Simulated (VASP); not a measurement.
Level of theory: LDA (Ceperley-Alder, Perdew-Zunger), VASP's LDA PAW potentials (set 64) (plane waves; VASP).

Input for VASP

**KPOINTS**
```
Automatic mesh
0
Gamma
6 9 9
0 0 0
```

File POSCAR:
```
C
1
    3.6061994399     0.0000000000     0.0000000000
    0.0000000000     2.5504549693     0.0000000000
    0.0000000000     0.0000000000     2.4914453436
C
4
Direct
  0.9998140581   0.0000000000   0.0000000000
  0.2501859419   0.0000000000   0.5000000000
  0.4998140581   0.5000000000   0.5000000000
  0.7501859419   0.5000000000   0.0000000000
```

### KPOINTS_OPT
```
k-points along high-symmetry lines
15
Line-mode
Reciprocal
  0.000000   0.000000   0.000000 ! GAMMA
  0.500000   0.500000   0.000000 ! S

  0.000000   0.000000   0.000000 ! GAMMA
  0.000000   0.000000   0.500000 ! Z

  0.000000   0.000000   0.000000 ! GAMMA
  0.500000   0.000000   0.000000 ! X

  0.000000   0.000000   0.000000 ! GAMMA
  0.000000   0.500000   0.000000 ! Y

  0.000000   0.000000   0.000000 ! GAMMA
  0.500000   0.000000   0.500000 ! U

  0.000000   0.000000   0.000000 ! GAMMA
  0.000000   0.500000   0.500000 ! T

  0.500000   0.500000   0.000000 ! S
  0.500000   0.500000   0.500000 ! R

  0.000000   0.000000   0.500000 ! Z
  0.500000   0.500000   0.500000 ! R
```

**INCAR**
```
SYSTEM = C
PREC = Accurate
ENCUT = 520
EDIFF = 1E-6
NELM = 100
ALGO = Normal
LREAL = .FALSE.
LASPH = .TRUE.
ISMEAR = 0
SIGMA = 0.05
LWAVE = .TRUE.
LCHARG = .FALSE.
LORBIT = 11
ISIF = 2
```

POTCAR, in this order: C (LDA.64 set). Program: vasp_std.

What VASP printed:

OUTCAR:
```
 ion  position               nearest neighbor table
   1  1.000  0.000  0.000-   2 1.54   2 1.54   4 1.56   4 1.56
   2  0.250  0.000  0.500-   1 1.54   1 1.54   3 1.56   3 1.56
   3  0.500  0.500  0.500-   4 1.54   4 1.54   2 1.56   2 1.56
   4  0.750  0.500  0.000-   3 1.54   3 1.54   1 1.56   1 1.56
  LATTYP: Found a simple orthorhombic cell.
 ALAT       =     2.4914453436
 B/A-ratio  =     1.0236848967
 C/A-ratio  =     1.4474326917
 Subroutine PRICEL returns following result:
  LATTYP: Found a body centered orthorhombic cell.
 ALAT       =     2.4914453436
 B/A-ratio  =     1.0236848967
 C/A-ratio  =     1.4474326917
 Subroutine GETGRP returns: Found  8 space group operations
The static configuration has the point symmetry C_2v.
 The point group associated with its full space group is D_2h.
The dynamic configuration has the point symmetry C_2v.
 Subroutine INISYM returns: Found  8 space group operations
 Subroutine IBZKPT returns following result:
 Found    100 irreducible k-points:

 Following reciprocal coordinates:
            Coordinates               Weight
  0.000000  0.000000  0.000000      1.000000
  0.166667  0.000000  0.000000      2.000000
  0.333333  0.000000  0.000000      2.000000
  0.500000  0.000000  0.000000      1.000000
  0.000000  0.111111  0.000000      2.000000
  0.166667  0.111111  0.000000      4.000000
  0.333333  0.111111  0.000000      4.000000
  0.500000  0.111111  0.000000      2.000000
  0.000000  0.222222  0.000000      2.000000
  0.166667  0.222222  0.000000      4.000000
  0.333333  0.222222  0.000000      4.000000
  0.500000  0.222222  0.000000      2.000000
  0.000000  0.333333  0.000000      2.000000
  0.166667  0.333333  0.000000      4.000000
  0.333333  0.333333  0.000000      4.000000
  0.500000  0.333333  0.000000      2.000000
  0.000000  0.444444  0.000000      2.000000
  0.166667  0.444444  0.000000      4.000000
  0.333333  0.444444  0.000000      4.000000
  0.500000  0.444444  0.000000      2.000000
  0.000000  0.000000  0.111111      2.000000
  0.166667  0.000000  0.111111      4.000000
  0.333333  0.000000  0.111111      4.000000
  0.500000  0.000000  0.111111      2.000000
  0.000000  0.111111  0.111111      4.000000
  0.166667  0.111111  0.111111      8.000000
  0.333333  0.111111  0.111111      8.000000
  0.500000  0.111111  0.111111      4.000000
  0.000000  0.222222  0.111111      4.000000
  0.166667  0.222222  0.111111      8.000000
  0.333333  0.222222  0.111111      8.000000
  0.500000  0.222222  0.111111      4.000000
  0.000000  0.333333  0.111111      4.000000
  0.166667  0.333333  0.111111      8.000000
  0.333333  0.333333  0.111111      8.000000
  0.500000  0.333333  0.111111      4.000000
  0.000000  0.444444  0.111111      4.000000
  0.166667  0.444444  0.111111      8.000000
  0.333333  0.444444  0.111111      8.000000
  0.500000  0.444444  0.111111      4.000000
   k-points           NKPTS =    100   k-points in BZ     NKDIM =    100   number of bands    NBANDS=     12
   number of dos      NEDOS =    301   number of ions     NIONS =      4
   total plane-waves  NPLWV =  11200
   dimension x,y,z NGX =    28 NGY =   20 NGZ =   20
   dimension x,y,z NGXF=    56 NGYF=   40 NGZF=   40
   ions per type =               4
   PREC   = accura    normal or accurate (medium, high low for compatibility)
   ISTART =      0    job   : 0-new  1-cont  2-samecut
   ICHARG =      2    charge: 1-file 2-atom 10-const
   ISPIN  =      1    spin polarized calculation?
   LNONCOLLINEAR =      F non collinear calculations
...
```

### OSZICAR
```
       N       E                     dE             d eps       ncg     rms          rms(c)
DAV:   1     0.245849482582E+02    0.24585E+02   -0.87514E+03  2400   0.131E+03
DAV:   2    -0.397919645514E+02   -0.64377E+02   -0.59642E+02  3412   0.210E+02
DAV:   3    -0.419661880234E+02   -0.21742E+01   -0.21639E+01  3112   0.371E+01
DAV:   4    -0.419869144000E+02   -0.20726E-01   -0.20644E-01  3032   0.401E+00
DAV:   5    -0.419873164786E+02   -0.40208E-03   -0.40186E-03  3012   0.501E-01    0.795E+00
DAV:   6    -0.408295348860E+02    0.11578E+01   -0.81350E-01  2664   0.704E+00    0.462E+00
DAV:   7    -0.404246640266E+02    0.40487E+00   -0.92495E-01  2752   0.760E+00    0.992E-01
DAV:   8    -0.404238735372E+02    0.79049E-03   -0.16927E-02  3004   0.113E+00    0.434E-02
DAV:   9    -0.404238617335E+02    0.11804E-04   -0.22316E-04  2836   0.132E-01    0.244E-02
DAV:  10    -0.404238663552E+02   -0.46218E-05   -0.74180E-06  3000   0.241E-02    0.362E-03
DAV:  11    -0.404238659427E+02    0.41249E-06   -0.10947E-06  2092   0.875E-03
   1 F= -.40423866E+02 E0= -.40423866E+02  d E =-.180372E-11
       N       E                     dE             ncg
       N       E                     dE             ncg
```

OUTCAR:
```
------------------------ aborting loop because EDIFF is reached ----------------------------------------
  FORCE on cell =-STRESS in cart. coord.  units (eV):
  Direction    XX          YY          ZZ          XY          YZ          ZX
  --------------------------------------------------------------------------------------
  Total       -3.2695250     -3.5540965      0.1408351      0.0000000      0.0000000      0.0000000
  in kB     -228.6001331   -248.4969327      9.8469696      0.0000000      0.0000000      0.0000000
  external PRESSURE =    -155.7500321 kB  Pullay stress =       0.0000000 kB
  volume of cell :       22.91
      direct lattice vectors                 reciprocal lattice vectors
     3.606199440  0.000000000  0.000000000     0.277300248  0.000000000  0.000000000
     0.000000000  2.550454969  0.000000000     0.000000000  0.392086907  0.000000000
     0.000000000  0.000000000  2.491445344     0.000000000  0.000000000  0.401373445
 POSITION                                       TOTAL-FORCE (eV/Angst)
 -----------------------------------------------------------------------------------
      3.60553      0.00000      0.00000        -0.001926     -0.000000     -0.000000
      0.90222      0.00000      1.24572         0.001926      0.000000      0.000000
      1.80243      1.27523      1.24572        -0.001926     -0.000000     -0.000000
      2.70532      1.27523      0.00000         0.001926      0.000000      0.000000
 -----------------------------------------------------------------------------------
    total drift:                                0.000000      0.000000      0.000000
  FREE ENERGIE OF THE ION-ELECTRON SYSTEM (eV)
  ---------------------------------------------------
  free  energy   TOTEN  =       -40.4238659427 eV

  energy  without entropy=      -40.4238659427  energy(sigma->0) =      -40.42386594

 total charge

# of ion       s       p       d       tot
------------------------------------------
    1        0.817   1.743   0.000   2.560
    2        0.817   1.743   0.000   2.560
    3        0.817   1.743   0.000   2.560
    4        0.817   1.743   0.000   2.560
--------------------------------------------------
tot          3.268   6.971   0.000  10.239
```
(Selected blocks of OUTCAR.)

### OUTCAR
```
 val. band max:        9.6692153177   @ k =   0.0000   0.0000   0.0000

 cond. band min:      13.5933691411   @ k =   0.0000   0.3333   0.3333


 Fermi energy:         9.8771027544

 k-point     1 :       0.0000    0.0000    0.0000
  band No.  band energies     occupation
      1     -11.6093      2.00000
      2      -3.2047      2.00000
      3      -2.9569      2.00000
      4       3.2195      2.00000
      5       3.7083      2.00000
      6       9.4525      2.00000
      7       9.6092      2.00000
      8       9.6692      2.00000
      9      13.9754      0.00000
     10      14.7132      0.00000
     11      14.9176      0.00000
     12      15.1567      0.00000

 k-point     2 :       0.1667    0.0000    0.0000
  band No.  band energies     occupation
      1     -11.3587      2.00000
      2      -5.5591      2.00000
      3      -0.3649      2.00000
      4       3.4670      2.00000
      5       3.9482      2.00000
      6       8.6423      2.00000
      7       8.8344      2.00000
      8       8.8556      2.00000
      9      13.8035      0.00000
     10      14.9838      0.00000
     11      15.6623      0.00000
     12      15.9094      0.00000

 k-point     3 :       0.3333    0.0000    0.0000
  band No.  band energies     occupation
      1     -10.6107      2.00000
      2      -7.6791      2.00000
      3       2.4123      2.00000
      4       4.2002      2.00000
      5       4.6572      2.00000
      6       6.9425      2.00000
      7       7.2692      2.00000
      8       7.2728      2.00000
      9      13.8080      0.00000
     10      14.5610      0.00000
     11      17.3673      0.00000
     12      18.2752      0.00000

 k-point     4 :       0.5000    0.0000    0.0000
  band No.  band energies     occupation
      1      -9.3768      2.00000
      2      -9.3768      2.00000
      3       5.0345      2.00000
      4       5.0345      2.00000
      5       5.3855      2.00000
      6       5.3855      2.00000
...
```

The compound is C in the diamond structure. This bulk cell, without vacuum, stands for a (110) film held at an in-plane strain of +2 % along x and +2 % along y, relative to the LDA lattice. It is twice the primitive cell, so its bands are folded and the k-point labels are those of this cell's own zone, not of diamond's fcc zone.
